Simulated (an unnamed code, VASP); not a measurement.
# Cross-check of Mo2N between VASP and the unnamed code, part 2 of 2

Wanted: the spread between two codes on one cell, functional and k mesh. Of the first pair: The structure shown is the start of the unnamed-code relaxation below; VASP solves that cell, so the two are compared at the walk's first step.

VASP 6.6.1 and the unnamed code.

So far. Step 6 (VASP: single point, PBE, relaxed atoms in a fixed cell …): The run ends at a pressure of -0.70 GPa, with forces up to 0.044 eV/Å.

### 7. Differences

Forces (eV/Å; atoms numbered as in POSCAR):

| atom | unnamed code x, y, z | VASP x, y, z |
| --- | --- | --- |
| N1 | 0.000, 0.000, 0.000 | 0.000, 0.000, 0.000 |
| Mo2 | 0.000, 0.000, 0.000 | 0.000, 0.000, 0.044 |
| Mo3 | 0.000, 0.000, 0.000 | 0.000, 0.000, -0.044 |

The forces differ by 21 meV/Å r.m.s., where the r.m.s. force is 0.000 eV/Å in the unnamed code and 0.021 eV/Å in VASP: the atoms lie near their places of rest in the unnamed code, so a percentage would say little (all taken over all components). Where the cell holds vacuum, a pressure given here is an average over it and none of the material.

### 8. The unnamed code: relaxation, PBE

The two programs are compared at the cell with which this relaxation starts, whose forces are those of its first step.

The structure compared here is the start of the unnamed-code relaxation; VASP solves that cell, so the two are compared at the walk's first step.

input.yaml reads:

```yaml
crystal:
  lattice:
    - [2.8011454422, 0.0, 0.0]
    - [-1.4005727211, 2.5471562682, 0.0]
    - [0.0, 0.0, 28.6]
  atoms:
    - { symbol: "N", position: [0.0, 0.0, 0.3496503497] }
    - { symbol: Mo, position: [0.3238953954, 0.6477907908, 0.3961527112] }
    - { symbol: Mo, position: [0.6761046046, 0.3522092092, 0.3031479882] }
  periodic: [true, true, false]
kpoints:
  mp_grid: { grid: [18, 18, 1] }
hamiltonian:
  xc: pbe
  pseudopotentials: { kind: paw, paw: { folder: soft_1 } }
scf:
  occupations: { method: methfessel_paxton, width: 0.2 }
output:
  forces: true
  stress: true
  eigenvalues: true
relax:
  adjacent_minimum: "off"
  f_tol: 0.001
  max_steps: 60
```

Command:

```
dft run input.yaml --threads 4 --pin off --max-ram 16384MiB --backend cpu --events-out ev --progress --plain --runs-dir out
```

Numbers of over 12 decimals in the logs are rounded to 6 here.

The log of the run:

```text
[...]
Crystal: 3 atoms, lattice volume = 204.060 Å³
Basis set: ecut = 420 eV, 3995 PW (Γ), exchange–correlation on 40×40×384 points (8 copies of the dense FFT grid, shifted against one another)
Bands: 21, of which v1, the nominal top of the filled ones, is band 17 counted from 1 (16 counted from 0)
Symmetry: 4 space group operations
[...]
--- Relaxed structure (5 steps of the walk, 5 accepted, 0 SCFs on fresh bases) ---
  F+E_penalty+E_count = -10293.86269631 eV   max|allowed force component| = 5.700e-5 eV/Å
  cell:  # Å, volume = 204.0597 Å³
    - [2.8011454422, 0.0, 0.0]
    - [-1.4005727211, 2.5471562682, 0.0]
    - [0.0, 0.0, 28.6]
  atoms:
    - { symbol: N, position: [0, 0.0, 0.349650] }
    - { symbol: Mo, position: [0.321404, 0.642808, 0.395772] }
    - { symbol: Mo, position: [0.678596, 0.357192, 0.303529] }
[key lines of the parts left out:]
SCF converged after 4 iterations
Free energy (F): -10293.862696 eV
Fermi energy:    -4.971216 eV
P = ½ c Tr σ = -3.2019 N/m
```

The job ended after 30 s (4 threads of Arm Neoverse V1, shared host; peak memory 0.62 GiB).

### 9. VASP: single point, PBE, start cell, pair 3

The same cell, functional, mesh and smearing now go to VASP, with its own data sets.

INCAR reads:

```
SYSTEM = Mo2N
PREC = Accurate
ENCUT = 520
EDIFF = 1E-06
NELM = 120
ISMEAR = 1
SIGMA = 0.2
LREAL = .FALSE.
ALGO = Normal
GGA = PE
NBANDS = 22
LASPH = .TRUE.
LORBIT = 11
LWAVE = .FALSE.
LCHARG = .FALSE.
ISIF = 2
LDIPOL = .TRUE.
IDIPOL = 3
DIPOL = 0.5 0.5 0.35
LVHAR = .TRUE.
GGA_COMPAT = .FALSE.
NELMDL = -8
KPAR = 2
```

POSCAR reads:

```
Mo2N
1.0
    2.8011454422      0.0000000000      0.0000000000
   -1.4005727211      2.5471562682      0.0000000000
    0.0000000000      0.0000000000     28.6000000000
N Mo
1 2
Direct
    0.0000000000      0.0000000000      0.3496503497
    0.3238953221      0.6477906443      0.3961527273
    0.6761047248      0.3522092504      0.3031479720
```

KPOINTS reads:

```
Automatic mesh
0
Gamma
18 18 1
0 0 0
```

PAW data sets: N and Mo_sv (PBE family, release 64).

Command:

```
mpirun -np 2 vasp_std
```

The log of the run:

```text
[... set-up lines as in an earlier step ...]
 entering main loop
       N       E                     dE             d eps       ncg     rms          rms(c)
DAV:   1     0.275152547767E+03    0.27515E+03   -0.18855E+04  5524   0.119E+03
DAV:   2    -0.137187166036E+02   -0.28887E+03   -0.27883E+03  5194   0.333E+02
DAV:   3    -0.311847160813E+02   -0.17466E+02   -0.16689E+02  5084   0.722E+01
DAV:   4    -0.318203926135E+02   -0.63568E+00   -0.61949E+00  5032   0.124E+01
[...]
DAV:  24    -0.280029413689E+02   -0.27961E-05   -0.11612E-07  2572   0.963E-04    0.123E-04
DAV:  25    -0.280029424504E+02   -0.10816E-05   -0.46055E-08  2446   0.465E-04    0.126E-04
DAV:  26    -0.280029426509E+02   -0.20041E-06   -0.12570E-08  2098   0.341E-04
   1 F= -.28002943E+02 E0= -.28002862E+02  d E =-.243072E-03
```

Parts of OUTCAR (step 9):

```text
  Total       -1.3610238     -1.9543702     -0.3216849      0.0000000     -0.1300812      0.0000000
  in kB      -10.6860946    -15.3447612     -2.5257132      0.0000000     -1.0213345      0.0000000
  external PRESSURE =      -9.5188563 kB  Pullay stress =       0.0000000 kB

 POSITION                                       TOTAL-FORCE (eV/Angst)
 -----------------------------------------------------------------------------------
      0.00000      0.00000     10.00000         0.000000     -0.000000      0.000000
     -0.00000      1.65002     11.32997        -0.000000     -0.049049     -0.110592
      1.40057      0.89713      8.67003         0.000000      0.049049      0.110592
 -----------------------------------------------------------------------------------
    total drift:                               -0.000464      0.000455     -0.000026

  FREE ENERGIE OF THE ION-ELECTRON SYSTEM (eV)
  ---------------------------------------------------
  free  energy   TOTEN  =       -28.0029426509 eV

  energy  without entropy=      -28.0026995784  energy(sigma->0) =      -28.00286163

[... 1 part as in an earlier step ...]

[... 2 further parts left out ...]
[key lines of the parts left out:]
E-fermi :  -1.7490
```

The run ends at a pressure of -0.95 GPa, with forces up to 0.12 eV/Å.

### 10. Comparison

Forces (eV/Å; atoms numbered as in POSCAR):

| atom | unnamed code x, y, z | VASP x, y, z |
| --- | --- | --- |
| N1 | 0.000, 0.000, 0.000 | 0.000, 0.000, 0.000 |
| Mo2 | 0.000, -0.049, -0.154 | 0.000, -0.049, -0.111 |
| Mo3 | 0.000, 0.049, 0.154 | 0.000, 0.049, 0.111 |

The forces differ by 21 meV/Å r.m.s., which is 36.1 % of the r.m.s. force of 0.057 eV/Å (both taken over all components). Where the cell holds vacuum, a pressure given here is an average over it and none of the material.

### 11. Outcome

| Quantity | Value |
| --- | --- |
| r.m.s. force difference (single point, PBE, start cell, pair 1) | 20 meV/Å |
| r.m.s. force difference (single point, PBE, relaxed atoms in a fixed cell, pair 2) | 21 meV/Å |
| r.m.s. force difference (single point, PBE, start cell, pair 3) | 21 meV/Å |

**Reading.** The r.m.s. force difference is 21 meV/Å (single point, PBE, relaxed atoms in a fixed cell, pair 2), beyond the 12 meV/Å picked in this series as the mark of a large difference. What causes the difference of the single point, PBE, start cell, pair 1 pair stays open here. What causes the difference of the single point, PBE, relaxed atoms in a fixed cell, pair 2 pair stays open here. What causes the difference of the single point, PBE, start cell, pair 3 pair stays open here. 1 further pair of this series is not shown here. Such differences can come from data sets, numerical settings and the points named under the comparisons, not from the functional's error against experiment.

[Lines on the potential files, build, host, timing and source positions are cut from VASP's logs without a mark.]

[Logs are printed without paths, hosts, clocks, repeated set-up lines and the standing remarks that a program may print on its own settings, such as how far it seeks lower states.]

[Hosts, paths, dates, database ids (printed as entryN), source tags and the programs' standing remarks are cut or masked in the printed files.]

[VASP runs that did not converge can be left out without a line of their own.]
